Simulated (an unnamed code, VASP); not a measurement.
# Cross-check of Pt (Pt(100)-(2x1) missing row) between VASP and the unnamed code

One calculation is typed for both programs; each brings its own data sets. How far apart do they land? Of the first pair: The structure shown is the start of the unnamed-code relaxation below; VASP solves that cell, so the two are compared at the walk's first step.

Program: the unnamed code. Level of theory: plane waves, with VASP 6.6.1 beside it; r2SCAN. Results are calculated unless marked as measured.

### 1. The structure

The cell holds 7 atoms: 7 Pt. Its edges and angles: a = 5.544 Å, b = 2.772 Å, c = 22.880 Å, α = 90.0°, β = 90.0°, γ = 90.0°. Vacuum lies along c.

### 2. The unnamed code: relaxation, r2SCAN

The unnamed code runs on its default PAW (the set named soft_2) files.

The two programs are compared at the cell with which this relaxation starts, whose forces are those of its first step.

Contents of input.yaml:

```yaml
crystal:
  lattice:
    - [5.5437171645, 0.0, 0.0]
    - [0.0, 2.7718585823, 0.0]
    - [0.0, 0.0, 22.88]
  atoms:
    - { symbol: Pt, position: [0.25, 0.5, 0.3715034965] }
    - { symbol: Pt, position: [0.75, 0.5, 0.3715034965] }
    - { symbol: Pt, position: [0.0, 0.0, 0.4571678322] }
    - { symbol: Pt, position: [0.5, 0.0, 0.4571678322] }
    - { symbol: Pt, position: [0.25, 0.5, 0.5428321678] }
    - { symbol: Pt, position: [0.75, 0.5, 0.5428321678] }
    - { symbol: Pt, position: [0.0, 0.0, 0.6284965035] }
kpoints:
  mp_grid: { grid: [5, 10, 1] }
hamiltonian:
  xc: r2scan
scf:
  occupations: { method: fermi_dirac, width: 0.1 }
  convergence: { dr2_threshold: 1.0e-08 }
efield:
  axis: 3
  dipole_correction: true
  ramp_position: 0.97
  ramp_width: 0.06
relax:
  f_tol: 0.015
  max_steps: 90
  constraints: [{ sites: [0, 1, 2, 3] }]
output:
  write_potential: true
  write_density: true
  volumetric_format: npy
```

Launch:

```
$ dft run input.yaml --threads 4 --pin off --max-ram 6144MiB --backend cpu --events-out ev --progress --plain --runs-dir out
```

Numbers of over 12 decimals in the logs are rounded to 6 here.

Output:

```text
Engine: dft, aarch64-unknown-linux-gnu
Pseudopotentials: kind: paw
Pseudopotential: Pt, paw, valence charge 18, recommended cutoff 500 eV (meta_gga), Pt.paw
Functional definition: r2SCAN
  parameter k0 = 0.174
  parameter k1 = 0.065
  parameter a1 = 4.9479
  exchange = r2scan_x(k0 = k0, k1 = k1, a1 = a1)
  correlation = r2scan_c
Crystal: 7 atoms, lattice volume = 351.583 Å³
Basis set: ecut = 500 eV, 8917 PW (Γ), exchange–correlation on 180×96×720 points (64 copies of the dense FFT grid, shifted against one another)
Bands: 76, of which v1, the nominal top of the filled ones, is band 63 counted from 1 (62 counted from 0)
Symmetry: 4 space group operations
Space group: Pmm2 (ITA 25), of the structure as read, at distance tolerance 7.1e-5 Å
k-points: 18 of 50
Non-local potential: Pt, projectors of the file, l = 0: 3, l = 1: 2, l = 2: 2, l = 3: 1
PAW form: soft (Blöchl's): semilocal exchange-correlation on the pseudo side does not see the compensation charge
PAW frozen core: Pt, regenerated for the run's functional (the file was generated under x = pbe(κ = 0.804, μ = 0.219515), c = pbe(β = 0.066725))
PAW one-centre angular grid: Pt, 590 points (default); XC on 160 Gauss nodes
Initial density: superposition of atomic densities (neutral atoms: chi_scale 0, normalization atom), corrected by the library's trained network
Initial wavefunctions: pseudopotential atomic-orbital guess
Functional: x = r2scan, c = r2scan; τ floored in thin density (d = 2e-4 eV/Å³)
SCF iter   1: F=—  HF=-87753.375349 eV  |F-HF|=—  |Δ(HF+E_count)|=         —  Δρ=1.03e-2  dr2=6.82e-1  dr2_τ=9.03e-2  ethr=1.77e-3  p=0.022 e·Å  D=1.14e-2 V/Å  ΔV_dip=-0.26 eV  dr2_dipole=8.10e-2  V_vac-E_F(+/−)=5.35/5.61 eV  ⟨swp⟩=8.3  Hψ=6013  notcnv=0  defer=19
efield: sawtooth ramp at fractional position 0.9700 (set: `efield.ramp_position`, or a place that a band, a saddle search or an elastic batch's reference lends), width 0.0600; the density the first Hamiltonian is built on has a dipole p = 0.022 e·Å; the dipole correction subtracts the counter field D = 1.14e-2 V/Å, which shifts the + side's vacuum level by -0.26 eV against the − side's; the planar-averaged density in the ramp window peaks in size at 1.3e-5 e/Å³
preconditioner: auto → LDOS  [metal: Δε(μ)=0.016 eV  Ē_g=7.236 eV  σ=0.100 eV  W_gap=0.04  n_scr=58 (ndim 8)  ℏωp=16.6 eV  f_vac=0.620  D(μ)=12.44/eV (n_scr^D=88)  β→1.0]
SCF iter   2: F=—  HF=-87753.455864 eV  |F-HF|=—  |Δ(HF+E_count)|=   8.05e-2  Δρ=7.81e-3  dr2=2.26e-1  dr2_τ=2.95e-2  ethr=5.41e-4  p=0.036 e·Å  D=1.84e-2 V/Å  ΔV_dip=-0.42 eV  dr2_dipole=3.74e-3  V_vac-E_F(+/−)=5.25/5.67 eV  ⟨swp⟩=2.8  Hψ=2531  notcnv=0  defer=53
SCF iter   3: F=—  HF=-87753.407713 eV  |F-HF|=—  |Δ(HF+E_count)|=   4.82e-2  Δρ=2.20e-3  dr2=8.31e-2  dr2_τ=2.93e-3  ethr=1.79e-4  p=0.034 e·Å  D=1.74e-2 V/Å  ΔV_dip=-0.40 eV  dr2_dipole=4.83e-3  V_vac-E_F(+/−)=5.27/5.67 eV  ⟨swp⟩=2.3  Hψ=2640  notcnv=0  defer=53
SCF iter   4: F=—  HF=-87753.402498 eV  |F-HF|=—  |Δ(HF+E_count)|=   5.21e-3  Δρ=1.27e-3  dr2=1.32e-2  dr2_τ=4.07e-4  ethr=6.59e-5  p=0.038 e·Å  D=1.97e-2 V/Å  ΔV_dip=-0.45 eV  dr2_dipole=5.16e-4  V_vac-E_F(+/−)=5.27/5.72 eV  ⟨swp⟩=2.1  Hψ=2060  notcnv=0  defer=53
SCF iter   5: F=—  HF=-87753.401569 eV  |F-HF|=—  |Δ(HF+E_count)|=   9.29e-4  Δρ=4.53e-4  dr2=2.49e-3  dr2_τ=3.98e-5  ethr=1.05e-5  p=0.039 e·Å  D=2.01e-2 V/Å  ΔV_dip=-0.46 eV  dr2_dipole=1.14e-8  V_vac-E_F(+/−)=5.25/5.71 eV  ⟨swp⟩=2.4  Hψ=1896  notcnv=0  defer=53
SCF iter   6: F=—  HF=-87753.401626 eV  |F-HF|=—  |Δ(HF+E_count)|=   5.70e-5  Δρ=1.51e-4  dr2=3.81e-4  dr2_τ=9.24e-6  ethr=1.97e-6  p=0.040 e·Å  D=2.04e-2 V/Å  ΔV_dip=-0.47 eV  dr2_dipole=4.56e-6  V_vac-E_F(+/−)=5.25/5.71 eV  ⟨swp⟩=1.6  Hψ=1460  notcnv=0  defer=53
SCF iter   7: F=—  HF=-87753.401632 eV  |F-HF|=—  |Δ(HF+E_count)|=   6.38e-6  Δρ=6.83e-5  dr2=4.67e-5  dr2_τ=1.05e-6  ethr=3.02e-7  p=0.040 e·Å  D=2.04e-2 V/Å  ΔV_dip=-0.47 eV  dr2_dipole=4.57e-6  V_vac-E_F(+/−)=5.24/5.71 eV  ⟨swp⟩=1.9  Hψ=1685  notcnv=0  defer=53
SCF iter   8: F=—  HF=-87753.401629 eV  |F-HF|=—  |Δ(HF+E_count)|=   3.94e-6  Δρ=2.59e-5  dr2=6.04e-6  dr2_τ=2.14e-7  ethr=3.70e-8  p=0.040 e·Å  D=2.03e-2 V/Å  ΔV_dip=-0.47 eV  dr2_dipole=4.48e-7  V_vac-E_F(+/−)=5.25/5.71 eV  ⟨swp⟩=1.9  Hψ=1703  notcnv=0  defer=53
SCF iter   9: F=—  HF=-87753.401626 eV  |F-HF|=—  |Δ(HF+E_count)|=   2.84e-6  Δρ=1.38e-5  dr2=1.30e-6  dr2_τ=2.09e-8  ethr=4.79e-9  p=0.039 e·Å  D=2.03e-2 V/Å  ΔV_dip=-0.46 eV  dr2_dipole=2.88e-10  V_vac-E_F(+/−)=5.25/5.71 eV  ⟨swp⟩=2.0  Hψ=1785  notcnv=0  defer=53
SCF iter  10: F=—  HF=-87753.401626 eV  |F-HF|=—  |Δ(HF+E_count)|=   7.53e-8  Δρ=7.80e-6  dr2=5.45e-7  dr2_τ=7.76e-9  ethr=1.03e-9  p=0.039 e·Å  D=2.03e-2 V/Å  ΔV_dip=-0.46 eV  dr2_dipole=4.99e-9  V_vac-E_F(+/−)=5.25/5.71 eV  ⟨swp⟩=1.9  Hψ=1715  notcnv=0  defer=53
[...]
Mixer restart at iter 4: flushing history
SCF iter   5: F=-87753.600788 eV  HF=-87753.600788 eV  |F-HF|=5.34e-8  |Δ(HF+E_count)|=   2.72e-9  Δρ=1.65e-6  dr2=5.00e-8  dr2_τ=1.30e-9  ethr=1.00e-12  p=0.038 e·Å  D=1.97e-2 V/Å  ΔV_dip=-0.45 eV  dr2_dipole=5.07e-9  V_vac-E_F(+/−)=5.26/5.71 eV  ⟨swp⟩=2.7  Hψ=2590  notcnv=0  κ⁻¹=1.0e0(r=1)
SCF iter   6: F=-87753.600787 eV  HF=-87753.600788 eV  |F-HF|=2.40e-7  |Δ(HF+E_count)|=   1.11e-9  Δρ=1.80e-6  dr2=1.75e-7  dr2_τ=1.50e-9  ethr=1.00e-12  p=0.038 e·Å  D=1.97e-2 V/Å  ΔV_dip=-0.45 eV  dr2_dipole=6.74e-8  V_vac-E_F(+/−)=5.26/5.71 eV  ⟨swp⟩=2.0  Hψ=1954  notcnv=0  κ⁻¹=3.7e-2(r=2)
SCF iter   7: F=-87753.600788 eV  HF=-87753.600788 eV  |F-HF|=5.08e-9  |Δ(HF+E_count)|=   2.84e-9  Δρ=5.21e-7  dr2=5.04e-9  dr2_τ=1.31e-10  ethr=1.00e-12  p=0.038 e·Å  D=1.97e-2 V/Å  ΔV_dip=-0.45 eV  dr2_dipole=2.13e-10  V_vac-E_F(+/−)=5.26/5.71 eV  ⟨swp⟩=7.6  Hψ=8641  notcnv=0
SCF 5 converged in 7 iterations: F = -87753.600788 eV  dr2 = 5.04e-9
NSCF: frozen V_eff on 18 k-points
the band table was solved once a step of the walk had ended and its energy, with any forces and stress, was formed, with the checks that follow a solve (6005 applications of the Hamiltonian). They found nothing against the state; the energy, forces and stress were not computed again (output.eigenvalues in the input reference)
WARN: The output density's exchange-correlation potential varies sharply where the density is thin. Do not read a vacuum level from v_tot or v_xc, or from such a field of the output density. On a cell that repeats whose density bears no net charge and no dipole along the vacuum's axis use v_es (v_loc + v_h of the components); under efield.dipole_correction with no amplitude use v_es + v_field, which holds any externa [...]
SCF converged after 7 iterations
an eigenvalue changed by more than its tolerance at an iteration that met the thresholds in force, so the SCF went on 2 times, its first undamped step at iteration 4: the last check found none over its tolerance
Free energy (F): -87753.600788 eV
Harris-Foulkes:  -87753.600788 eV  (|F-HF|=5.08e-9)
Internal energy: -87753.221081 eV  (E = F + TS)
E sigma→0 (E₀):  -87753.410935 eV
Entropy (-TS):   -0.379706 eV (-54.244 meV/atom)
Fermi energy:    3.069336 eV
Dipole field:    D = 0.019732 V/Å  (p = 0.038339 e·Å, saw-weighted, corrected)
Work function:   Φ+ = 5.2623 eV   Φ− = 5.7138 eV
Levels:          The Fermi level and band energies are counted from a zero that moves with the ramp; work functions are not
--- Per-component energies (eV) ---
  E_band       = -3507.246840
  E_kinetic    = 4459.855980
  E_local      = -185206.328038  (includes V_loc(G=0)·N_el)
  E_nonlocal   = 1418.074026
  E_hartree    = 90055.051135
  E_xc         = -1744.560421
  E_vxc        = -2354.716865  (∫ρ·V_xc dr)
  E_paw        = -66360.855772  (= ΣΔE_a)
  E_vpaw       = -2086.867940  (= ΣTr[D̂ρ^β])
  E_aug_tail   = 0.001057  (compensation charges beyond the density's cutoff)
  E_vtau       = 151.495810  (kinetic-family band-sum trace: ∫τ·v_τ [+ j·A + Jᵃ·Aᵃ] dr)
  E_efield     = 0.000378  (sawtooth field / dipole correction)
  E_vefield    = 1.122975  (∫n·V_field dr)
  E_ewald      = 69627.161034
  E_core_change = -1.620461  (= ΣΔE_core)
  E_smearing   = -0.379706  (= −TS)
  E_closure    = -0.000000  (closes the sum)
  Σ components = -87753.600788   (vs F -87753.600788, Δ=0.00e0)
--- Forces (eV/Å), atoms counted from 1 ---
  atom   1  Pt     0.03867765     0.00000000     0.17400320
  atom   2  Pt    -0.03867765     0.00000000     0.17400320
  atom   3  Pt     0.00000000     0.00000000    -0.51772113
  atom   4  Pt     0.00000000     0.00000000     0.17159619
  atom   5  Pt    -0.00530620     0.00000000     0.00081911
  atom   6  Pt     0.00530620     0.00000000     0.00081911
  atom   7  Pt     0.00000000     0.00000000    -0.00354965
  max |Σ_I F_I| component: 3.00e-5 eV/Å
--- Band table (eV; the first three rows and the last of 18) ---
  k-point 0: bands = [... 59 lower, 2.4527, 2.7146, 2.8186, 3.0628, 3.2309, 3.3000, 3.3927, 3.8494, ... 9 higher]
  k-point 1: bands = [... 59 lower, 2.4668, 2.4718, 2.6614, 2.9131, 2.9271, 3.0447, 3.3834, 4.6263, ... 9 higher]
  k-point 2: bands = [... 59 lower, 2.2147, 2.4936, 2.7102, 2.9746, 3.1537, 3.3202, 3.4248, 5.4362, ... 9 higher]
  k-point 17: bands = [... 59 lower, 3.0037, 3.1403, 3.2013, 3.3486, 5.6482, 5.7236, 6.0679, 6.2023, ... 9 higher]
--- Relaxed structure (4 steps of the walk, 4 accepted, 0 SCFs on fresh bases) ---
  F+E_penalty+E_count = -87753.60078762 eV   max|allowed force component| = 5.336e-3 eV/Å
  atoms:
    - { symbol: Pt, position: [0.25, 0.5, 0.3715034965] }
    - { symbol: Pt, position: [0.750000, 0.5, 0.3715034965] }
    - { symbol: Pt, position: [0.0, 0.0, 0.457168] }
    - { symbol: Pt, position: [0.5, 0.0, 0.457168] }
    - { symbol: Pt, position: [0.263008, 0.5, 0.542973] }
    - { symbol: Pt, position: [0.736992, 0.5, 0.542973] }
    - { symbol: Pt, position: [0.0, 0.0, 0.618616] }
```

The job ended after 2.4 min (4 threads of Arm Neoverse V2, shared host; peak memory 1.9 GiB).

### 3. VASP: single point, r2SCAN, start cell, pair 1

The same cell, functional, mesh and smearing now go to VASP, with its own data sets.

Lines of VASP's logs that name or quote its potential files are left out.

Contents of INCAR:

```
SYSTEM = Pt
PREC = Accurate
ENCUT = 440
EDIFF = 1E-06
NELM = 300
ISMEAR = -1
SIGMA = 0.1
LREAL = .FALSE.
ALGO = Normal
METAGGA = R2SCAN
LASPH = .TRUE.
NBANDS = 43
LORBIT = 11
LWAVE = .FALSE.
LCHARG = .FALSE.
ISIF = 2
LDIPOL = .TRUE.
IDIPOL = 3
DIPOL = 0.5 0.5 0.481
LVHAR = .TRUE.
GGA_COMPAT = .FALSE.
NELMDL = -8
LMIXTAU = .TRUE.
KPAR = 2
AMIX = 0.1
BMIX = 1E-04
```

Contents of POSCAR:

```
Pt
1.0
    5.5437171645      0.0000000000      0.0000000000
    0.0000000000      2.7718585823      0.0000000000
    0.0000000000      0.0000000000     22.8800000000
Pt
7
Direct
    0.2499999475      0.4999998950      0.3715034965
    0.7500000228      0.4999998950      0.3715034965
    0.9999999852      0.9999998950      0.4571678322
    0.4999999852      0.9999998950      0.4571678322
    0.2499999475      0.4999998950      0.5428321678
    0.7500000228      0.4999998950      0.5428321678
    0.9999999852      0.9999998950      0.6284965035
```

Contents of KPOINTS:

```
Automatic mesh
0
Gamma
5 10 1
0 0 0
```

PAW data sets: Pt (PBE family, release 64).

Launch:

```
$ mpirun -np 2 vasp_std
```

Output:

```text
[banner, memory and clock lines left out]
running    2 mpi-ranks, on    1 nodes
 distrk:  each k-point on    1 cores,    2 groups
 distr:  one band on    1 cores,    1 groups

 POSCAR found type information on POSCAR Pt
 POSCAR found :  1 types and       7 ions
|                                                                             |
|               ----> ADVICE to this user running VASP <----                  |
|                                                                             |
|     You enforced a specific xc type in the INCAR file but a different       |
|     [... a line on the potential file left out ...]
|     I HOPE YOU KNOW WHAT YOU ARE DOING!                                     |
|                                                                             |

 LDA part: xc-table for (None), standard interpolation
 POSCAR, INCAR and KPOINTS ok, starting setup
 FFT: planning ... GRIDC
 FFT: planning ... GRID_SOFT
 FFT: planning ... GRID
 WAVECAR not read
 entering main loop
       N       E                     dE             d eps       ncg     rms          rms(c)
DAV:   1     0.122498032038E+03    0.12250E+03   -0.27561E+04  1548   0.120E+03
DAV:   2    -0.346265624577E+03   -0.46876E+03   -0.44037E+03  1991   0.256E+02
DAV:   3    -0.379540956883E+03   -0.33275E+02   -0.31484E+02  1889   0.649E+01
DAV:   4    -0.380770996965E+03   -0.12300E+01   -0.11866E+01  1972   0.120E+01
DAV:   5    -0.380816121052E+03   -0.45124E-01   -0.44573E-01  2003   0.211E+00
DAV:   6    -0.380817316747E+03   -0.11957E-02   -0.11939E-02  2106   0.343E-01
DAV:   7    -0.380817354324E+03   -0.37578E-04   -0.37569E-04  2040   0.533E-02
DAV:   8    -0.380817355928E+03   -0.16035E-05   -0.16034E-05  1695   0.974E-03    0.274E+01
DAV:   9    -0.359887936931E+03    0.20929E+02   -0.11013E+01  1804   0.182E+01    0.283E+01
DAV:  10    -0.359179192575E+03    0.70874E+00   -0.27054E+01  1889   0.192E+01    0.268E+01
DAV:  11    -0.357735033068E+03    0.14442E+01   -0.25016E+01  1935   0.278E+01    0.252E+01
DAV:  12    -0.356731737856E+03    0.10033E+01   -0.64152E+00  1749   0.125E+01    0.157E+01
DAV:  13    -0.354231671352E+03    0.25001E+01   -0.28522E+00  1732   0.117E+01    0.781E+00
DAV:  14    -0.355761350514E+03   -0.15297E+01   -0.17566E+00  1694   0.103E+01    0.769E+00
[...]
DAV:  24    -0.356443658641E+03   -0.12448E-02   -0.16231E-04  1712   0.688E-02    0.564E-02
DAV:  25    -0.356444097120E+03   -0.43848E-03   -0.90502E-05  1595   0.650E-02    0.379E-02
DAV:  26    -0.356444226903E+03   -0.12978E-03   -0.58498E-05  1642   0.428E-02    0.178E-02
DAV:  27    -0.356444215235E+03    0.11668E-04   -0.10756E-05  1724   0.163E-02    0.852E-03
DAV:  28    -0.356444228634E+03   -0.13400E-04   -0.29673E-06  1118   0.107E-02    0.908E-03
DAV:  29    -0.356444236015E+03   -0.73802E-05   -0.43949E-06  1381   0.127E-02    0.419E-03
DAV:  30    -0.356444237182E+03   -0.11675E-05   -0.48536E-07   943   0.404E-03    0.237E-03
DAV:  31    -0.356444237933E+03   -0.75086E-06   -0.25307E-07   945   0.293E-03
   1 F= -.35644424E+03 E0= -.35624679E+03  d E =-.394894E+00
```

Parts of OUTCAR (step 3):

```text
ion  position               nearest neighbor table
   1  0.250  0.500  0.372-   2 2.77   3 2.77   3 2.77   4 2.77   4 2.77   2 2.77
   2  0.750  0.500  0.372-   1 2.77   3 2.77   3 2.77   4 2.77   4 2.77   1 2.77
   3  1.000  1.000  0.457-   5 2.77   5 2.77   6 2.77   6 2.77   1 2.77   1 2.77   2 2.77   2 2.77
                             4 2.77   4 2.77
   4  0.500  1.000  0.457-   3 2.77   3 2.77   6 2.77   6 2.77   5 2.77   5 2.77   2 2.77   2 2.77
                             1 2.77   1 2.77
   5  0.250  0.500  0.543-   6 2.77   3 2.77   3 2.77   7 2.77   7 2.77   4 2.77   4 2.77   6 2.77

  LATTYP: Found a simple orthorhombic cell.
 ALAT       =     2.7718585823
 B/A-ratio  =     2.0000000000
 C/A-ratio  =     8.2543893639

 Subroutine GETGRP returns: Found  4 space group operations
 (whereof  4 operations were pure point group operations)

The static configuration has the point symmetry C_2v.

 Found     18 irreducible k-points:

   k-points           NKPTS =     18   k-points in BZ     NKDIM =     18   number of bands    NBANDS=     43

   dimension x,y,z NGX =    40 NGY =   20 NGZ =  160
   dimension x,y,z NGXF=    80 NGYF=   40 NGZF=  320

   ENCUT  =  440.0 eV  32.34 Ry    5.69 a.u.   9.48  4.74 39.13*2*pi/ulx,y,z

   NELECT =      70.0000    total number of electrons

 k-points in reciprocal lattice and weights: Automatic mesh
   0.00000000  0.00000000  0.00000000       0.020
   0.20000000  0.00000000  0.00000000       0.040
   0.40000000  0.00000000  0.00000000       0.040
   0.00000000  0.10000000  0.00000000       0.040
   0.20000000  0.10000000  0.00000000       0.080
   0.40000000  0.10000000  0.00000000       0.080
   0.00000000  0.20000000  0.00000000       0.040
   0.20000000  0.20000000  0.00000000       0.080
   0.40000000  0.20000000  0.00000000       0.080
[...]
0.20000000  0.50000000  0.00000000       0.040
   0.40000000  0.50000000  0.00000000       0.040

 dipolmoment           0.000000      0.000000     -0.039090 electrons x Angstroem

 average (electrostatic) potential at core
       1 -79.3682       2 -79.3682       3 -79.9926       4 -80.1543       5 -79.7892
       6 -79.7892       7 -78.9909

 E-fermi :  -0.6029

 k-point     1 :       0.0000    0.0000    0.0000
  band No.  band energies     occupation
    ...
     31      -1.2321      1.99630
     32      -0.9826      1.95608
     33      -0.9656      1.94817
     34      -0.8435      1.83447
     35      -0.5976      0.97340
     36      -0.4598      0.38582
     37      -0.4566      0.37582
     38      -0.2955      0.08834
     39       0.1506      0.00107
     40       0.4796      0.00004
    ...

 k-point     2 :       0.2000    0.0000    0.0000
  band No.  band energies     occupation
    ...
     33      -1.0171      1.96872
     34      -0.9756      1.95298
     35      -0.7413      1.59903
     36      -0.6709      1.32725
     37      -0.5013      0.53143
     38      -0.4650      0.40210
     39      -0.3862      0.20540
     40      -0.2723      0.07069
     41       0.7784      0.00000
     42       2.0120      0.00000
    ...

 k-point     3 :       0.4000    0.0000    0.0000
  band No.  band energies     occupation
    ...
     33      -1.3535      1.99890
     34      -1.2977      1.99808
     35      -1.1747      1.99344
     36      -0.7300      1.56163
     37      -0.5010      0.53014
     38      -0.4576      0.37887
     39      -0.3699      0.17726
     40      -0.3099      0.10131
     41       0.8692      0.00000
     42       1.8351      0.00000
    ...

  Total       -6.1511878     -8.3553762     -3.3027386      0.0000000      0.0000000      0.0000000
  in kB      -28.0311823    -38.0757474    -15.0506974      0.0000000      0.0000000      0.0000000
  external PRESSURE =     -27.0525424 kB  Pullay stress =       0.0000000 kB

  energy-cutoff  :      440.00
  volume of cell :      351.58
      direct lattice vectors                 reciprocal lattice vectors
     5.543717165  0.000000000  0.000000000     0.180384383  0.000000000  0.000000000
     0.000000000  2.771858582  0.000000000     0.000000000  0.360768766  0.000000000
     0.000000000  0.000000000 22.880000000     0.000000000  0.000000000  0.043706294

 POSITION                                       TOTAL-FORCE (eV/Angst)
 -----------------------------------------------------------------------------------
      1.38593      1.38593      8.50000         0.012090      0.000000      0.163814
      4.15779      1.38593      8.50000        -0.012090      0.000000      0.163814
      5.54372      2.77186     10.46000         0.000000      0.000000     -0.709258
      2.77186      2.77186     10.46000         0.000000      0.000000      0.405765
      1.38593      1.38593     12.42000         0.480262      0.000000      0.653807
      4.15779      1.38593     12.42000        -0.480262      0.000000      0.653807
      5.54372      2.77186     14.38000         0.000000      0.000000     -1.331747
 -----------------------------------------------------------------------------------
    total drift:                                0.000151      0.000461     -0.000707

  FREE ENERGIE OF THE ION-ELECTRON SYSTEM (eV)
  ---------------------------------------------------
  free  energy   TOTEN  =      -356.4442379331 eV

  energy  without entropy=     -356.0493439435  energy(sigma->0) =     -356.24679094

 vacuum level on the upper side and lower side of the slab         4.650         5.110

 total charge
# of ion       s       p       d       tot
------------------------------------------
    1        0.625   0.401   8.051   9.077
    2        0.625   0.401   8.051   9.077
    3        0.620   0.579   8.053   9.252
    4        0.634   0.596   8.019   9.249
    5        0.628   0.509   8.016   9.153
    6        0.628   0.509   8.016   9.153
    7        0.623   0.290   8.073   8.986
--------------------------------------------------
tot          4.383   3.285  56.280  63.948

[... 3 further parts left out ...]
```

(Part 1 of 2 ends here.)

[Lines on the potential files, build, host, timing and source positions are cut from VASP's logs without a mark.]

[Logs are printed without paths, hosts, clocks, repeated set-up lines and the standing remarks that a program may print on its own settings, such as how far it seeks lower states.]

[Hosts, paths, dates, database ids (printed as entryN), source tags and the programs' standing remarks are cut or masked in the printed files.]

[VASP runs that did not converge can be left out without a line of their own.]
